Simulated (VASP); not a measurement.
All values below come from PBE GGA with D3 dispersion (zero damping), VASP's PBE PAW potentials (set 64) (plane waves; VASP).

VASP input:

KPOINTS:
```
Automatic mesh
0
Gamma
8 8 8
0 0 0
```

**POSCAR**
```
Cs
1.0
 -3.0500000000   3.0500000000   3.0500000000
  3.0500000000  -3.0500000000   3.0500000000
  3.0500000000   3.0500000000  -3.0500000000
Cs
1
Direct
  0.0000000000   0.0000000000   0.0000000000
```

### INCAR
```
SYSTEM = Cs
PREC = Accurate
ENCUT = 520
EDIFF = 1E-6
NELM = 100
ALGO = Normal
LREAL = .FALSE.
LASPH = .TRUE.
ISMEAR = 1
SIGMA = 0.1
GGA = PE
IVDW = 11
LMAXMIX = 4
LWAVE = .FALSE.
LCHARG = .FALSE.
IBRION = 2
ISIF = 3
NSW = 60
EDIFFG = -0.01
```

POTCAR, in this order: Cs_sv (PBE.64 set). Program: vasp_std.

The run wrote:

OUTCAR:
```
 ion  position               nearest neighbor table
   1  0.000  0.000  0.000-
  LATTYP: Found a body centered cubic cell.
 ALAT       =     6.1000000000
 Subroutine PRICEL returns:
 Original cell was already a primitive cell.
 Subroutine GETGRP returns: Found 48 space group operations
The static configuration has the point symmetry O_h .
The dynamic configuration has the point symmetry O_h .
 Subroutine INISYM returns: Found 48 space group operations
 Subroutine IBZKPT returns following result:
 Found     29 irreducible k-points:

 Following reciprocal coordinates:
            Coordinates               Weight
  0.000000  0.000000  0.000000      1.000000
  0.125000  0.000000  0.000000     12.000000
  0.250000  0.000000  0.000000     12.000000
  0.375000  0.000000  0.000000     12.000000
  0.500000  0.000000  0.000000      6.000000
  0.125000  0.125000  0.000000     24.000000
  0.250000  0.125000  0.000000     48.000000
  0.375000  0.125000  0.000000     48.000000
  0.250000  0.250000  0.000000     24.000000
  0.375000  0.250000 -0.000000     24.000000
...
```

### OSZICAR
```
       N       E                     dE             d eps       ncg     rms          rms(c)
DAV:   1     0.549317080014E+02    0.54932E+02   -0.29398E+03   464   0.773E+02
DAV:   2     0.378156923331E+01   -0.51150E+02   -0.49845E+02   656   0.121E+02
DAV:   3    -0.781683386247E+00   -0.45633E+01   -0.45632E+01   464   0.453E+01
DAV:   4    -0.842726668709E+00   -0.61043E-01   -0.61042E-01   864   0.636E+00
DAV:   5    -0.842736369300E+00   -0.97006E-05   -0.97005E-05   584   0.788E-02    0.129E-01
DAV:   6    -0.843115827278E+00   -0.37946E-03   -0.14816E-03   808   0.225E-01    0.880E-02
DAV:   7    -0.843959028655E+00   -0.84320E-03   -0.35119E-03   496   0.360E-01    0.368E-02
DAV:   8    -0.844064907288E+00   -0.10588E-03   -0.13554E-04   728   0.911E-02    0.433E-03
DAV:   9    -0.844066503261E+00   -0.15960E-05   -0.34528E-06   760   0.117E-02    0.284E-03
DAV:  10    -0.844065875678E+00    0.62758E-06   -0.90583E-07   648   0.571E-03
   1 F= -.95588861E+00 E0= -.95491051E+00  d E =-.955889E+00
```

File OUTCAR:
```
------------------------ aborting loop because EDIFF is reached ----------------------------------------
 Edisp (eV)   -0.11182
  FORCE on cell =-STRESS in cart. coord.  units (eV):
  Direction    XX          YY          ZZ          XY          YZ          ZX
  --------------------------------------------------------------------------------------
  Total       0.00741     0.00741     0.00741    -0.00000     0.00000    -0.00000
  in kB       0.10455     0.10455     0.10455    -0.00000     0.00000    -0.00000
  external pressure =        0.10 kB  Pullay stress =        0.00 kB
  volume of cell :      113.49
      direct lattice vectors                 reciprocal lattice vectors
    -3.050000000  3.050000000  3.050000000     0.000000000  0.163934426  0.163934426
     3.050000000 -3.050000000  3.050000000     0.163934426  0.000000000  0.163934426
     3.050000000  3.050000000 -3.050000000     0.163934426  0.163934426  0.000000000
 POSITION                                       TOTAL-FORCE (eV/Angst)
 -----------------------------------------------------------------------------------
      0.00000      0.00000      0.00000        -0.000000      0.000000      0.000000
 -----------------------------------------------------------------------------------
    total drift:                               -0.000000      0.000000     -0.000000
  FREE ENERGIE OF THE ION-ELECTRON SYSTEM (eV)
  ---------------------------------------------------
  free  energy   TOTEN  =        -0.9558886104 eV

  energy  without entropy=       -0.9529543093  energy(sigma->0) =       -0.95491051

 reached required accuracy - stopping structural energy minimisation
```
(Selected blocks of OUTCAR.)

OUTCAR:
```
 val. band max:        0.4029007497   @ k =   0.2500   0.1250   0.1250

 cond. band min:       0.5113357868   @ k =   0.2500   0.2500   0.0000


 Fermi energy:         0.5021554715

 k-point     1 :       0.0000    0.0000    0.0000
  band No.  band energies     occupation
      1     -23.3627      2.00000
      2     -10.1038      2.00000
      3     -10.1038      2.00000
      4     -10.1038      2.00000
      5      -1.2045      2.00000
      6       2.9872      0.00000
      7       2.9872      0.00000
      8       2.9872      0.00000

 k-point     2 :       0.1250    0.0000    0.0000
  band No.  band energies     occupation
      1     -23.3617      2.00000
      2     -10.1256      2.00000
      3     -10.1109      2.00000
      4     -10.1038      2.00000
      5      -1.0307      2.00000
      6       2.8016      0.00000
      7       2.8084      0.00000
      8       3.1623      0.00000

 k-point     3 :       0.2500    0.0000    0.0000
  band No.  band energies     occupation
      1     -23.3592      2.00000
      2     -10.1770      2.00000
      3     -10.1278      2.00000
      4     -10.1039      2.00000
      5      -0.5499      2.00000
      6       2.2228     -0.00000
      7       2.4762     -0.00000
      8       3.6775      0.00000

 k-point     4 :       0.3750    0.0000    0.0000
  band No.  band energies     occupation
      1     -23.3567      2.00000
      2     -10.2270      2.00000
      3     -10.1445      2.00000
      4     -10.1040      2.00000
      5       0.0995      2.00000
      6       1.6739     -0.00000
      7       2.2209     -0.00000
      8       3.7877      0.00000

 k-point     5 :       0.5000    0.0000    0.0000
  band No.  band energies     occupation
      1     -23.3556      2.00000
      2     -10.2473      2.00000
      3     -10.1514      2.00000
      4     -10.1041      2.00000
      5       0.5175      0.74315
      6       1.3741     -0.00000
      7       2.1291     -0.00000
...
```

Unless said otherwise, spin-orbit coupling is left out, though it shifts the bands of the heavy elements here.

The compound is Cs in the bcc structure. The cell was free to relax, but the starting cell already met the force criterion, so the run stopped at its first step with the cell unchanged. Cs is a metal here: the "val. band max" and "cond. band min" lines are two mesh points of the same partly filled band, not the edges of a gap.
